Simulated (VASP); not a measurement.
OSZICAR of a VASP run on VN (rock salt):

File OSZICAR:
```
       N       E                     dE             d eps       ncg     rms          rms(c)
DAV:   1     0.157509331326E+03    0.15751E+03   -0.10965E+04  6344   0.175E+03
DAV:   2    -0.173960386102E+02   -0.17491E+03   -0.16948E+03  6739   0.450E+02
DAV:   3    -0.256246957726E+02   -0.82287E+01   -0.80779E+01  6909   0.101E+02
DAV:   4    -0.257472507117E+02   -0.12255E+00   -0.12228E+00  7209   0.116E+01
DAV:   5    -0.257487585743E+02   -0.15079E-02   -0.15068E-02  6989   0.118E+00    0.329E+01
DAV:   6    -0.215778924018E+02    0.41709E+01   -0.30869E+01  8263   0.744E+01    0.938E+00
DAV:   7    -0.207023142101E+02    0.87558E+00   -0.73862E+00  7437   0.356E+01    0.106E+01
DAV:   8    -0.206143062519E+02    0.88008E-01   -0.10191E+00  6695   0.157E+01    0.260E+00
DAV:   9    -0.205594576150E+02    0.54849E-01   -0.14541E-01  7196   0.605E+00    0.366E-01
DAV:  10    -0.205592546134E+02    0.20300E-03   -0.82056E-03  6539   0.111E+00    0.306E-01
DAV:  11    -0.205590051347E+02    0.24948E-03   -0.66136E-04  6559   0.378E-01    0.403E-02
DAV:  12    -0.205590092388E+02   -0.41041E-05   -0.29741E-05  6419   0.580E-02    0.422E-02
DAV:  13    -0.205590058295E+02    0.34093E-05   -0.10282E-05  6524   0.406E-02    0.357E-03
DAV:  14    -0.205590058130E+02    0.16495E-07   -0.21190E-07  5283   0.511E-03
   1 F= -.20559006E+02 E0= -.20559044E+02  d E =0.113337E-03
```

Question: Which electronic solver shows in the log?

Answer: It is blocked Davidson (ALGO = Normal, or the opening steps of other solvers). The INCAR had ALGO = Normal.

Question: How was spin treated?

Answer: Without spin polarisation: there is no mag entry.

Question: Can the final energy be trusted as converged?

Answer: The calculation finished and met its thresholds. It stopped with EDIFF = 1E-7, NELM = 100 (PBEsol GGA, plane waves, VASP's PBE PAW potentials (set 64)).

The compound is VN in the rock salt structure, which distorts at low temperature. This cell was strained or had an atom moved on purpose. The run is not spin-polarised, so no magnetic state was tried. VASP warned that the highest band is occupied, so more bands are needed.
